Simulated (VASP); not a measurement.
Level of theory: r2SCAN meta-GGA, VASP's PBE PAW potentials (set 64) (plane waves; VASP).

VASP ran on this input.

KPOINTS:
```
Automatic
0
Gamma
5 5 7
0 0 0
```

INCAR:
```
SYSTEM  =  MgH2
PREC  =  Accurate; ENCUT  =  520; LREAL  =  .False.
LASPH  =  .True.
EDIFF  =  1E-6; NELM  =  100; ALGO  =  Normal
LMIXTAU  =  .True.
ISMEAR  =  0; SIGMA  =  0.05
METAGGA  =  R2SCAN
IBRION  =  2; NSW  =  60; ISIF  =  3
EDIFFG  =  -0.02
LWAVE  =  .False.; LCHARG  =  .False.
```

### POSCAR
```
MgH2
1
    4.4851654907     0.0000000000     0.0000000000
   -0.0000000000     4.4851654907     0.0000000000
    0.0000000000     0.0000000000     2.9959975163
Mg H
2 4
Direct
  0.0000000000   0.0000000000   0.0000000000
  0.5000000000   0.5000000000   0.5000000000
  0.3043043859   0.3043043859   0.0000000000
  0.8043043859   0.1956956141   0.5000000000
  0.1956956141   0.8043043859   0.5000000000
  0.6956956141   0.6956956141   0.0000000000
```

POTCAR, in this order: Mg H (PBE.64 set). Program: vasp_std.

Output

File OSZICAR:
```
       N       E                     dE             d eps       ncg     rms          rms(c)
DAV:   1    -0.298562277810E+01   -0.29856E+01   -0.32368E+03   384   0.776E+02
DAV:   2    -0.245715520845E+02   -0.21586E+02   -0.20154E+02   512   0.857E+01
DAV:   3    -0.253600300680E+02   -0.78848E+00   -0.78848E+00   512   0.232E+01
DAV:   4    -0.253615834225E+02   -0.15534E-02   -0.15534E-02   552   0.109E+00
DAV:   5    -0.253615910777E+02   -0.76553E-05   -0.76553E-05   496   0.591E-02    0.649E+00
DAV:   6    -0.238562530176E+02    0.15053E+01   -0.49562E-01   400   0.562E+00    0.357E+00
DAV:   7    -0.238035631856E+02    0.52690E-01   -0.80220E-01   416   0.828E+00    0.503E-01
DAV:   8    -0.242212214008E+02   -0.41766E+00   -0.28780E-01   384   0.496E+00    0.422E-01
DAV:   9    -0.236998923590E+02    0.52133E+00   -0.26497E-01   384   0.455E+00    0.192E-01
DAV:  10    -0.237277675308E+02   -0.27875E-01   -0.41341E-02   400   0.334E+00    0.361E-02
DAV:  11    -0.237250739415E+02    0.26936E-02   -0.50093E-04   472   0.327E-01    0.315E-02
DAV:  12    -0.237329806576E+02   -0.79067E-02   -0.21127E-03   384   0.854E-01    0.529E-02
DAV:  13    -0.237265691339E+02    0.64115E-02   -0.12156E-03   384   0.496E-01    0.120E-02
DAV:  14    -0.237265595592E+02    0.95747E-05   -0.28483E-05   560   0.931E-02    0.104E-02
DAV:  15    -0.237265398471E+02    0.19712E-04   -0.71311E-06   384   0.434E-02    0.828E-03
DAV:  16    -0.237265504113E+02   -0.10564E-04   -0.18396E-05   384   0.514E-02    0.190E-03
DAV:  17    -0.237265511296E+02   -0.71828E-06   -0.70475E-07   328   0.106E-02
   1 F= -.23726551E+02 E0= -.23726551E+02  d E =-.237266E+02
       N       E                     dE             d eps       ncg     rms          rms(c)
DAV:   1    -0.237270866609E+02   -0.53625E-03   -0.23343E-03   424   0.477E-01    0.255E-02
DAV:   2    -0.237270935026E+02   -0.68416E-05   -0.60333E-05   400   0.822E-02    0.135E-02
DAV:   3    -0.237270973153E+02   -0.38127E-05   -0.93119E-06   416   0.391E-02    0.212E-03
DAV:   4    -0.237270990296E+02   -0.17142E-05   -0.73570E-06   384   0.476E-02    0.760E-04
DAV:   5    -0.237271020163E+02   -0.29868E-05   -0.10497E-05   384   0.575E-02    0.837E-04
DAV:   6    -0.237270974963E+02    0.45200E-05   -0.18826E-06   384   0.235E-02    0.247E-04
DAV:   7    -0.237270973336E+02    0.16275E-06   -0.32218E-07   200   0.992E-03
   2 F= -.23727097E+02 E0= -.23727097E+02  d E =-.546204E-03
```

**OUTCAR**
```
------------------------ aborting loop because EDIFF is reached ----------------------------------------
  FORCE on cell =-STRESS in cart. coord.  units (eV):
  Direction    XX          YY          ZZ          XY          YZ          ZX
  --------------------------------------------------------------------------------------
  Total       -0.0784899     -0.0784899     -0.0795066     -0.0000000      0.0000000      0.0000000
  in kB       -2.0949305     -2.0949305     -2.1220680     -0.0000000      0.0000000      0.0000000
  external PRESSURE =      -2.1039764 kB  Pullay stress =       0.0000000 kB
  volume of cell :       60.03
      direct lattice vectors                 reciprocal lattice vectors
     4.479733944  0.000000000  0.000000000     0.223227543  0.000000000  0.000000000
    -0.000000000  4.479733944  0.000000000    -0.000000000  0.223227543  0.000000000
     0.000000000  0.000000000  2.991232321     0.000000000  0.000000000  0.334310375
 POSITION                                       TOTAL-FORCE (eV/Angst)
 -----------------------------------------------------------------------------------
      4.47973      0.00000      0.00000         0.000000      0.000000      0.000000
      2.23987      2.23987      1.49562         0.000000      0.000000      0.000000
      1.36375      1.36375      0.00000         0.006634      0.006634      0.000000
      3.60362      0.87611      1.49562         0.006634     -0.006634      0.000000
      0.87611      3.60362      1.49562        -0.006634      0.006634      0.000000
      3.11598      3.11598      0.00000        -0.006634     -0.006634      0.000000
 -----------------------------------------------------------------------------------
    total drift:                                0.000000     -0.000000     -0.000000
  FREE ENERGIE OF THE ION-ELECTRON SYSTEM (eV)
  ---------------------------------------------------
  free  energy   TOTEN  =       -23.7270973336 eV

  energy  without entropy=      -23.7270973336  energy(sigma->0) =      -23.72709733

 reached required accuracy - stopping structural energy minimisation
```
(Selected blocks of OUTCAR.)

File CONTCAR:
```
MgH2
   1.00000000000000
     4.4797339436340726    0.0000000000000000    0.0000000000000000
    -0.0000000000000000    4.4797339436340726    0.0000000000000000
     0.0000000000000000    0.0000000000000000    2.9912323207348548
  Mg              H
     2     4
Direct
     1.0000000000000000    0.0000000000000000    0.0000000000000000
     0.5000000000000000    0.5000000000000000    0.5000000000000000
     0.3044273672086120    0.3044273672086120    0.0000000000000000
     0.8044273672086121    0.1955726327913880    0.5000000000000000
     0.1955726327913880    0.8044273672086121    0.5000000000000000
     0.6955726327913879    0.6955726327913879    0.0000000000000000
```

### OUTCAR
```
 val. band max:       -0.8576654978   @ k =   0.2000   0.0000   0.0000

 cond. band min:       3.7342687926   @ k =   0.4000   0.4000   0.4286


 Fermi energy:        -0.6059631813

 k-point     1 :       0.0000    0.0000    0.0000
  band No.  band energies     occupation
      1      -7.4328      2.00000
      2      -2.2997      2.00000
      3      -2.2997      2.00000
      4      -1.2083      2.00000
      5       4.4286      0.00000
      6       4.9129      0.00000
      7       9.1779      0.00000
      8       9.1779      0.00000

 k-point     2 :       0.2000    0.0000    0.0000
  band No.  band energies     occupation
      1      -7.1563      2.00000
      2      -3.4481      2.00000
      3      -2.1199      2.00000
      4      -0.8577      2.00000
      5       4.5562      0.00000
      6       5.7214      0.00000
      7       7.5553      0.00000
      8       9.9018      0.00000

 k-point     3 :       0.4000    0.0000    0.0000
  band No.  band energies     occupation
      1      -6.3421      2.00000
      2      -5.0488      2.00000
      3      -1.6356      2.00000
      4      -1.0626      2.00000
      5       4.7574      0.00000
      6       5.8081      0.00000
      7       8.4398      0.00000
      8      11.2993      0.00000

 k-point     4 :       0.2000    0.2000    0.0000
  band No.  band energies     occupation
      1      -6.8836      2.00000
      2      -3.5153      2.00000
      3      -2.8453      2.00000
      4      -0.9037      2.00000
      5       5.2369      0.00000
      6       5.9137      0.00000
      7       8.0190      0.00000
      8       9.7835      0.00000

 k-point     5 :       0.4000    0.2000    0.0000
  band No.  band energies     occupation
      1      -6.0831      2.00000
      2      -4.8288      2.00000
      3      -2.4594      2.00000
      4      -1.6059      2.00000
      5       5.7538      0.00000
      6       6.6886      0.00000
      7       8.7676      0.00000
...
```

The compound is MgH2 in the rutile structure. This run relaxes it. Symmetry was kept, so distortions that lower it aren't found. The start is the result of an earlier pass. The band edges are the extremes on the 5×5×7 mesh, which has no points on the zone boundary, so the gap between them is only an upper bound on this level's gap.
